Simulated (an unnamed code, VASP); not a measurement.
# SiGe2: VASP beside the unnamed code, part 2 of 2

One calculation is typed for both programs; each brings its own data sets. How far apart do they land? The cell is generated by rule, not measured, and may not be a known phase. The cell is taken from a series of runs on this material, whose earlier steps may have relaxed, scaled, displaced or heated it; both programs get it as it stands.

VASP 6.6.1 and the unnamed code.

So far. Step 2 (VASP: single point, r2SCAN): The run ends at a pressure of -0.20 GPa, with forces up to 0.60 eV/Å.

The structure was built from a prototype and need not be the compound's stable phase.

## 3. The unnamed code: single point, r2SCAN

Level of this step: the unnamed code beside VASP: Kohn-Sham DFT, plane waves, r2SCAN (unnamed code).

The unnamed code runs on its default PAW (the set named soft_2) files.

The same cell, functional, mesh and smearing now go to the unnamed code, which takes its cutoff from its data sets.

Input file input.yaml:

```yaml
crystal:
  lattice:
    - [5.2880224348, 5.2880224348, 0.0]
    - [5.2880224348, 0.0, 5.2880224348]
    - [5.2880224348, 0.0, -5.2880224348]
  atoms:
    - { symbol: Si, position: [-0.0051050112, 0.5025525056, 0.4974474944] }
    - { symbol: Si, position: [0.0051050112, -0.0025525056, 1.0025525056] }
    - { symbol: Si, position: [0.5051050112, 0.2474474944, 0.7525525056] }
    - { symbol: Si, position: [0.4948949888, 0.7525525056, 0.2474474944] }
    - { symbol: Ge, position: [0.2448576175, 0.1316329516, 0.8683670484] }
    - { symbol: Ge, position: [0.2551423825, 0.6183670484, 0.3816329516] }
    - { symbol: Ge, position: [0.7529811382, 0.1235094309, 0.8764905691] }
    - { symbol: Ge, position: [0.7470188618, 0.6264905691, 0.3735094309] }
    - { symbol: Ge, position: [0.2448576175, 0.6235094309, 0.8683670484] }
    - { symbol: Ge, position: [0.2551423825, 0.1264905691, 0.3816329516] }
    - { symbol: Ge, position: [0.7367340967, 0.1316329516, 0.3764905691] }
    - { symbol: Ge, position: [0.7632659033, 0.6183670484, 0.8735094309] }
kpoints:
  mp_grid: { grid: [8, 8, 8] }
hamiltonian:
  xc: r2scan
scf:
  occupations: { method: methfessel_paxton, width: 0.2 }
output:
  forces: true
  stress: true
  eigenvalues: true
```

Run with:

```
$ dft run input.yaml --threads 8 --pin off --max-ram 14336MiB --backend cpu --events-out ev --progress --plain --runs-dir out
```

Numbers of over 12 decimals in the logs are rounded to 6 here.

Output:

```text
Engine: dft, aarch64-unknown-linux-gnu
Pseudopotentials: kind: paw
Pseudopotential: Si, paw, valence charge 4, recommended cutoff 500 eV (meta_gga), Si.paw
Pseudopotential: Ge, paw, valence charge 14, recommended cutoff 500 eV (meta_gga), Ge.paw
Functional definition: r2SCAN
  parameter k0 = 0.174
  parameter k1 = 0.065
  parameter a1 = 4.9479
  exchange = r2scan_x(k0 = k0, k1 = k1, a1 = a1)
  correlation = r2scan_c
Crystal: 12 atoms, lattice volume = 295.740 Å³
Basis set: ecut = 500 eV, 7583 PW (Γ), exchange–correlation on 240×240×240 points (64 copies of the dense FFT grid, shifted against one another)
Bands: 77, of which v1, the nominal top of the filled ones, is band 64 counted from 1 (63 counted from 0)
Symmetry: 12 space group operations
Space group: R-3m (ITA 166), of the structure as read, at distance tolerance 6.7e-5 Å
k-points: 65 of 512
Non-local potential: Si, projectors of the file, l = 0: 2, l = 1: 2, l = 2: 2
Non-local potential: Ge, projectors of the file, l = 0: 2, l = 1: 2, l = 2: 3, l = 3: 1
PAW form: soft (Blöchl's): semilocal exchange-correlation on the pseudo side does not see the compensation charge
PAW frozen core: Si, regenerated for the run's functional (the file was generated under x = pbe(κ = 0.804, μ = 0.219515), c = pbe(β = 0.066725))
PAW frozen core: Ge, regenerated for the run's functional (the file was generated under x = pbe(κ = 0.804, μ = 0.219515), c = pbe(β = 0.066725))
PAW one-centre angular grid: Si, 302 points (default); XC on 160 Gauss nodes
PAW one-centre angular grid: Ge, 590 points (default); XC on 160 Gauss nodes
Initial density: superposition of atomic densities (neutral atoms: chi_scale 0, normalization atom), corrected by the library's trained network
Initial wavefunctions: pseudopotential atomic-orbital guess
Functional: x = r2scan, c = r2scan; τ floored in thin density (d = 2e-4 eV/Å³)
SCF iter   1: F=—  HF=-36967.070339 eV  |F-HF|=—  |Δ(HF+E_count)|=         —  Δρ=7.82e-3  dr2=1.71e-1  dr2_τ=3.01e-2  ethr=1.77e-3  ⟨swp⟩=6.6  Hψ=19133  notcnv=0
preconditioner: auto → Kerker (q_TF=auto, 2.373 Å⁻¹)  [metal: Δε(μ)=0.015 eV  Ē_g=7.426 eV  σ=0.200 eV  W_gap=0.06  n_scr=58 (ndim 8)  ℏωp=15.0 eV  f_vac=0.000  D(μ)=7.16/eV (n_scr^D=58)]
SCF iter   2: F=—  HF=-36967.130141 eV  |F-HF|=—  |Δ(HF+E_count)|=   5.98e-2  S|Δr|=    0.00e0  Δρ=4.00e-3  dr2=5.82e-2  dr2_τ=1.98e-4  ethr=1.34e-4  ⟨swp⟩=2.0  Hψ=9948  notcnv=0  defer=1
SCF iter   3: F=—  HF=-36967.122419 eV  |F-HF|=—  |Δ(HF+E_count)|=   7.72e-3  S|Δr|=    0.00e0  Δρ=2.11e-3  dr2=1.58e-2  dr2_τ=1.15e-4  ethr=4.54e-5  ⟨swp⟩=2.2  Hψ=6302  notcnv=0  defer=1
SCF iter   4: F=—  HF=-36967.120015 eV  |F-HF|=—  |Δ(HF+E_count)|=   2.40e-3  S|Δr|=    0.00e0  Δρ=3.28e-4  dr2=4.99e-4  dr2_τ=3.18e-6  ethr=1.24e-5  ⟨swp⟩=2.0  Hψ=6359  notcnv=0  defer=1
SCF iter   5: F=—  HF=-36967.120247 eV  |F-HF|=—  |Δ(HF+E_count)|=   2.32e-4  S|Δr|=    0.00e0  Δρ=1.19e-4  dr2=1.04e-4  dr2_τ=3.59e-7  ethr=3.90e-7  ⟨swp⟩=2.0  Hψ=6568  notcnv=0  defer=1
SCF iter   6: F=—  HF=-36967.120301 eV  |F-HF|=—  |Δ(HF+E_count)|=   5.37e-5  S|Δr|=    0.00e0  Δρ=3.14e-5  dr2=8.38e-6  dr2_τ=6.35e-8  ethr=8.10e-8  ⟨swp⟩=2.7  Hψ=9515  notcnv=0  defer=1
SCF iter   7: F=—  HF=-36967.120273 eV  |F-HF|=—  |Δ(HF+E_count)|=   2.75e-5  S|Δr|=    0.00e0  Δρ=1.49e-5  dr2=1.02e-6  dr2_τ=4.65e-9  ethr=6.54e-9  ⟨swp⟩=3.0  Hψ=10584  notcnv=0  defer=16
SCF iter   8: F=—  HF=-36967.120273 eV  |F-HF|=—  |Δ(HF+E_count)|=   2.48e-7  S|Δr|=    0.00e0  Δρ=9.17e-6  dr2=4.54e-7  dr2_τ=1.80e-9  ethr=7.98e-10  ⟨swp⟩=2.0  Hψ=9003  notcnv=0  defer=17
SCF iter   9: F=-36967.120274 eV  HF=-36967.120274 eV  |F-HF|=6.48e-9  |Δ(HF+E_count)|=   1.08e-7  S|Δr|=    0.00e0  Δρ=2.28e-6  dr2=3.81e-8  dr2_τ=1.30e-10  ethr=7.81e-11  ⟨swp⟩=9.8  Hψ=26307  notcnv=0
SCF 1 converged in 9 iterations: F = -36967.120274 eV  dr2 = 3.81e-8
  greatest PAW one-centre occupation: 0.998 electrons in one spin orbital (limit 2), on the Ge atom at site 11 (counted from 0), in its partial waves of l = 2
SCF converged after 9 iterations
Stability not checked: this state was not tested for a lower state beside it, because cold or Methfessel-Paxton smearing, or corrected tetrahedra, fill the levels in a way that the test cannot read (fill_not_monotonic; see scf.lower_state_search)
Free energy (F): -36967.120274 eV
Harris-Foulkes:  -36967.120274 eV  (|F-HF|=6.48e-9)
Internal energy: -36967.112981 eV  (E = F + TS)
E sigma→0 (E₀):  -36967.118451 eV
Entropy (-TS):   -0.007292 eV (-0.608 meV/atom)
Fermi energy:    6.475581 eV
--- Per-component energies (eV) ---
  E_band       = -1492.539251
  E_kinetic    = 1035.967289
  E_local      = -20847.443386  (includes V_loc(G=0)·N_el)
  E_nonlocal   = 3442.229853
  E_hartree    = 9074.326499
  E_xc         = -749.458461
  E_vxc        = -731.012769  (∫ρ·V_xc dr)
  E_paw        = -18331.665029  (= ΣΔE_a)
  E_vpaw       = -2580.579894  (= ΣTr[D̂ρ^β])
  E_aug_tail   = 0.000161  (compensation charges beyond the density's cutoff)
  E_vtau       = 39.652611  (kinetic-family band-sum trace: ∫τ·v_τ [+ j·A + Jᵃ·Aᵃ] dr)
  E_ewald      = -10582.078050
  E_core_change = -8.991858  (= ΣΔE_core)
  E_smearing   = -0.007292  (= −TS)
  E_closure    = -0.000000  (closes the sum)
  Σ components = -36967.120274   (vs F -36967.120274, Δ=0.00e0)
--- Forces (eV/Å), atoms counted from 1 ---
  atom   1  Si    -0.05864876    -0.05864876     0.05864876
  atom   2  Si     0.08006233     0.08006233    -0.08006233
  atom   3  Si     0.05864876     0.05864876    -0.05864876
  atom   4  Si    -0.08006233    -0.08006233     0.08006233
  atom   5  Ge    -0.19713483    -0.19713483     0.53753875
  atom   6  Ge     0.19713483     0.19713483    -0.53753875
  atom   7  Ge     0.14876602     0.14876602    -0.14876602
  atom   8  Ge    -0.14876602    -0.14876602     0.14876602
  atom   9  Ge    -0.53753875    -0.19713483     0.19713483
  atom  10  Ge     0.53753875     0.19713483    -0.19713483
  atom  11  Ge    -0.19713483    -0.53753875     0.19713483
  atom  12  Ge     0.19713483     0.53753875    -0.19713483
  max |Σ_I F_I| component: 1.11e-16 eV/Å
--- Stress (GPa, compression-positive) ---
       -0.177495       0.009140      -0.009140
        0.009140      -0.177495      -0.009140
       -0.009140      -0.009140      -0.177495
  P = ⅓ Tr σ = -0.1775 GPa (-1.775 kbar)
--- Band table (eV; the first three rows and the last of 65) ---
  k-point 0: bands = [... 60 lower, 5.7958, 5.8666, 6.6731, 7.4366, 7.4366, 7.4459, 8.0636, 8.0636, ... 9 higher]
  k-point 1: bands = [... 60 lower, 5.7292, 5.8309, 6.9678, 6.9718, 7.2611, 7.4810, 7.9170, 8.0417, ... 9 higher]
  k-point 2: bands = [... 60 lower, 5.5347, 5.9958, 6.4238, 6.4316, 7.0395, 7.4658, 7.5070, 7.6214, ... 9 higher]
  k-point 64: bands = [... 60 lower, 4.8742, 5.1111, 6.0774, 6.0774, 6.6169, 6.6169, 6.9919, 7.0190, ... 9 higher]
```

Elapsed: 53 s, on 8 threads of Arm Neoverse N1, shared host; peak memory 3.2 GiB.

The column dr2 measures how far the density is from self-consistency, as an energy; F and HF (Harris–Foulkes) agree once it is small.

The run ends at a pressure of -0.18 GPa, with forces up to 0.61 eV/Å.

## 4. Differences

Known differences besides the potentials themselves: VASP keeps PBE cores, the unnamed code makes them for the functional; the cutoff is 500 eV in the unnamed code and 550 eV in VASP. Total energies have different zeros and are not compared.

Both answers:

```csv
quantity,unnamed code,VASP,difference
pressure (GPa),-0.18,-0.20,+0.02
```

Forces on 8 of the 12 atoms, those with the largest forces and the largest differences (eV/Å; atoms numbered as in POSCAR):

```csv
atom,"unnamed code x, y, z","VASP x, y, z"
Ge5,"-0.197, -0.197, 0.538","-0.197, -0.197, 0.535"
Ge6,"0.197, 0.197, -0.538","0.197, 0.197, -0.535"
Ge7,"0.149, 0.149, -0.149","0.151, 0.151, -0.151"
Ge8,"-0.149, -0.149, 0.149","-0.151, -0.151, 0.151"
Ge9,"-0.538, -0.197, 0.197","-0.535, -0.197, 0.197"
Ge10,"0.538, 0.197, -0.197","0.535, 0.197, -0.197"
Ge11,"-0.197, -0.538, 0.197","-0.197, -0.535, 0.197"
Ge12,"0.197, 0.538, -0.197","0.197, 0.535, -0.197"
```

The forces differ by 1.3 meV/Å r.m.s., which is 0.5 % of the r.m.s. force of 0.257 eV/Å (both taken over all components).

## 5. What came out

| Property | Result |
| --- | --- |
| r.m.s. force difference (single point, r2SCAN) | 0.49 % of the r.m.s. force |

**Reading.** The r.m.s. force difference is 0.49 % of the r.m.s. force (single point, r2SCAN), within the 3 % picked in this series as the mark of a large difference. Such differences can come from data sets, numerical settings and the points named under the comparisons, not from the functional's error against experiment.

[Lines on the potential files, build, host, timing and source positions are cut from VASP's logs without a mark.]

[Logs are printed without paths, hosts, clocks, repeated set-up lines and the standing remarks that a program may print on its own settings, such as how far it seeks lower states.]

[Hosts, paths, dates, database ids (printed as entryN), source tags and the programs' standing remarks are cut or masked in the printed files.]

[VASP runs that did not converge can be left out without a line of their own.]
